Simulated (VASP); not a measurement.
All values below come from PBE GGA, VASP's PBE PAW potentials (set 64) (plane waves; VASP).

VASP ran on this input.

### INCAR
```
SYSTEM  =  BaF2(110) slab
PREC  =  Normal; ENCUT  =  450; LREAL  =  Auto
LASPH  =  .TRUE.
EDIFF  =  1E-6; NELM  =  100; NELMIN  =  4
ALGO  =  Normal; LMAXMIX  =  4
ISMEAR  =  0; SIGMA  =  0.05
GGA  =  PE
LWAVE  =  .FALSE.; LCHARG  =  .FALSE.; LORBIT  =  11
LVHAR  =  .TRUE.
DIPOL  =  0.5 0.5 0.5
LDIPOL  =  .TRUE.; IDIPOL  =  3
```

POSCAR:
```
BaF2(110) slab
1
    4.4466162981     0.0000000000     0.0000000000
    0.0000000000     6.2884651376     0.0000000000
    0.0000000000     0.0000000000    33.0004937510
Ba F
8 16
Direct
  1.0000000000   0.0000000000   0.2680263442
  0.5000000000   0.5000000000   0.3283871057
  1.0000000000   0.0000000000   0.3995377920
  0.5000000000   0.5000000000   0.4655218243
  1.0000000000   0.0000000000   0.5344781757
  0.5000000000   0.5000000000   0.6004622080
  1.0000000000   0.0000000000   0.6716128943
  0.5000000000   0.5000000000   0.7319736558
  0.5000000000   0.2325877749   0.2651714875
  1.0000000000   0.2486877359   0.3311575251
  1.0000000000   0.7513122641   0.3311575251
  0.5000000000   0.7674122251   0.2651714875
  0.5000000000   0.2506947829   0.3982104769
  1.0000000000   0.2498150064   0.4664287222
  1.0000000000   0.7501849936   0.4664287222
  0.5000000000   0.7493052171   0.3982104769
  0.5000000000   0.2501849936   0.5335712778
  1.0000000000   0.2493052171   0.6017895231
  1.0000000000   0.7506947829   0.6017895231
  0.5000000000   0.7498150064   0.5335712778
  0.5000000000   0.2513122641   0.6688424749
  1.0000000000   0.2674122251   0.7348285125
  1.0000000000   0.7325877749   0.7348285125
  0.5000000000   0.7486877359   0.6688424749
```

### KPOINTS
```
Automatic mesh
0
Gamma
5 3 1
0 0 0
```

POTCAR, in this order: Ba_sv F (PBE.64 set). Program: vasp_std. Read from the step before: WAVECAR.

Output of the run:

### OSZICAR
```
       N       E                     dE             d eps       ncg     rms          rms(c)
DAV:   1    -0.135637295182E+03   -0.13564E+03   -0.39406E-05  1816   0.611E-02    0.376E-03
DAV:   2    -0.135637295546E+03   -0.36400E-06   -0.19023E-05  1536   0.136E-02    0.513E-03
DAV:   3    -0.135637295274E+03    0.27231E-06   -0.77763E-07   984   0.333E-03    0.419E-03
DAV:   4    -0.135637294004E+03    0.12699E-05   -0.13330E-06   984   0.101E-02    0.234E-03
DAV:   5    -0.135637293552E+03    0.45196E-06   -0.34847E-06  1264   0.103E-02
   1 F= -.13563729E+03 E0= -.13563729E+03  d E =-.172652E-14
```

**OUTCAR**
```
------------------------ aborting loop because EDIFF is reached ----------------------------------------
  FORCE on cell =-STRESS in cart. coord.  units (eV):
  Direction    XX          YY          ZZ          XY          YZ          ZX
  --------------------------------------------------------------------------------------
  Total       -7.7879261     -4.4408970     -5.8155575      0.0000000      0.0000000      0.0000000
  in kB      -13.5218979     -7.7105709    -10.0973448      0.0000000      0.0000000      0.0000000
  external PRESSURE =     -10.4432712 kB  Pullay stress =       0.0000000 kB
  volume of cell :      922.77
      direct lattice vectors                 reciprocal lattice vectors
     4.446616298  0.000000000  0.000000000     0.224890104  0.000000000  0.000000000
     0.000000000  6.288465138  0.000000000     0.000000000  0.159021316  0.000000000
     0.000000000  0.000000000 33.000493751     0.000000000  0.000000000  0.030302577
 POSITION                                       TOTAL-FORCE (eV/Angst)
 -----------------------------------------------------------------------------------
      0.00000      0.00000      8.84500        -0.000000     -0.000000      0.028251
      2.22331      3.14423     10.83694        -0.000000     -0.000000      0.010575
      0.00000      0.00000     13.18494        -0.000000     -0.000000     -0.017605
      2.22331      3.14423     15.36245        -0.000000     -0.000000      0.017880
      0.00000      0.00000     17.63804        -0.000000     -0.000000     -0.017880
      2.22331      3.14423     19.81555        -0.000000     -0.000000      0.017605
      0.00000      0.00000     22.16356        -0.000000     -0.000000     -0.010575
      2.22331      3.14423     24.15549        -0.000000     -0.000000     -0.028251
      2.22331      1.46262      8.75079        -0.000000      0.008714      0.011667
      0.00000      1.56386     10.92836        -0.000000     -0.008489      0.018621
      0.00000      4.72460     10.92836        -0.000000      0.008489      0.018621
      2.22331      4.82585      8.75079        -0.000000     -0.008714      0.011667
      2.22331      1.57649     13.14114         0.000000     -0.010752     -0.002599
      0.00000      1.57095     15.39238        -0.000000     -0.006885     -0.007729
      0.00000      4.71751     15.39238        -0.000000      0.006885     -0.007729
      2.22331      4.71198     13.14114        -0.000000      0.010752     -0.002599
      2.22331      1.57328     17.60812        -0.000000      0.006885      0.007729
      0.00000      1.56775     19.85935        -0.000000      0.010752      0.002599
      0.00000      4.72072     19.85935        -0.000000     -0.010752      0.002599
      2.22331      4.71519     17.60812        -0.000000     -0.006885      0.007729
      2.22331      1.58037     22.07213         0.000000      0.008489     -0.018621
      0.00000      1.68161     24.24970        -0.000000     -0.008714     -0.011667
      0.00000      4.60685     24.24970        -0.000000      0.008714     -0.011667
      2.22331      4.70810     22.07213        -0.000000     -0.008489     -0.018621
 -----------------------------------------------------------------------------------
    total drift:                                0.000000      0.000000      0.000000
  FREE ENERGIE OF THE ION-ELECTRON SYSTEM (eV)
  ---------------------------------------------------
  free  energy   TOTEN  =      -135.6372935522 eV

  energy  without entropy=     -135.6372935522  energy(sigma->0) =     -135.63729355

 total charge

# of ion       s       p       d       tot
------------------------------------------
    1        1.997   5.630   0.236   7.863
    2        1.995   5.644   0.208   7.847
    3        1.996   5.645   0.209   7.849
    4        1.996   5.645   0.209   7.849
    5        1.996   5.645   0.209   7.849
    6        1.996   5.645   0.209   7.849
    7        1.995   5.644   0.208   7.847
    8        1.997   5.630   0.236   7.863
    9        1.747   4.350   0.000   6.097
   10        1.748   4.362   0.000   6.110
   11        1.748   4.362   0.000   6.110
   12        1.747   4.350   0.000   6.097
   13        1.747   4.357   0.000   6.104
   14        1.747   4.359   0.000   6.106
   15        1.747   4.359   0.000   6.106
   16        1.747   4.357   0.000   6.104
   17        1.747   4.359   0.000   6.106
   18        1.747   4.357   0.000   6.104
   19        1.747   4.357   0.000   6.104
   20        1.747   4.359   0.000   6.106
   21        1.748   4.362   0.000   6.110
   22        1.747   4.350   0.000   6.097
   23        1.747   4.350   0.000   6.097
   24        1.748   4.362   0.000   6.110
--------------------------------------------------
tot         43.923 114.841   1.723 160.487
```
(Selected blocks of OUTCAR.)

At this cut-off the stress carries a Pulay error, which pulls relaxed volumes low.

The cell is a thin slab with vacuum, built from BaF2 (fluorite): (110) face.
